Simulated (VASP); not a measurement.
The cell holds one NiSi2 (fluorite) (111) slab, with vacuum along c, ions free to move until forces fall under 0.03 eV/Å, no reconstruction beyond this cell, dipole correction on.

Input:

```yaml
crystal:
  lattice:
    - [3.85577, 0.00000, 0.00000]
    - [-1.92788, 3.33919, 0.00000]
    - [0.00000, 0.00000, 30.86001]
  atoms:
    - { symbol: Si, position: [0.00000, 0.00000, 0.27349] }
    - { symbol: Si, position: [0.66667, 0.33333, 0.37174] }
    - { symbol: Si, position: [0.33333, 0.66667, 0.31983] }
    - { symbol: Si, position: [0.33333, 0.66667, 0.47393] }
    - { symbol: Si, position: [0.00000, 0.00000, 0.42346] }
    - { symbol: Si, position: [0.00000, 0.00000, 0.57654] }
    - { symbol: Si, position: [0.66667, 0.33333, 0.52607] }
    - { symbol: Si, position: [0.66667, 0.33333, 0.68017] }
    - { symbol: Si, position: [0.33333, 0.66667, 0.62826] }
    - { symbol: Si, position: [0.00000, 0.00000, 0.72651] }
    - { symbol: Ni, position: [0.66667, 0.33333, 0.29640] }
    - { symbol: Ni, position: [0.33333, 0.66667, 0.39702] }
    - { symbol: Ni, position: [0.00000, 0.00000, 0.50000] }
    - { symbol: Ni, position: [0.66667, 0.33333, 0.60298] }
    - { symbol: Ni, position: [0.33333, 0.66667, 0.70360] }
```

These are PBE GGA, VASP's PBE PAW potentials (set 64) (plane waves; VASP) values and carry that method's errors. Settings: 400 eV cut-off, 8×8×1 Γ-centred mesh, first-order Methfessel-Paxton smearing of 0.10 eV, potentials Si Ni.

Slab and bulk use different k-meshes, so the surface energy is good to a few per cent at best.

Q: Predict its surface energy, work function, band gap (on the k-mesh).

A: 
The surface energy comes out as 0.99 J/m^2 and the work function comes out as 4.60 eV. The band gap (on the k-mesh) is none (metal, semimetal or under 0.01 eV).

The cell is a thin slab with vacuum, built from NiSi2 (fluorite): (111) face. The run is not spin-polarised, so no magnetic state was tried.
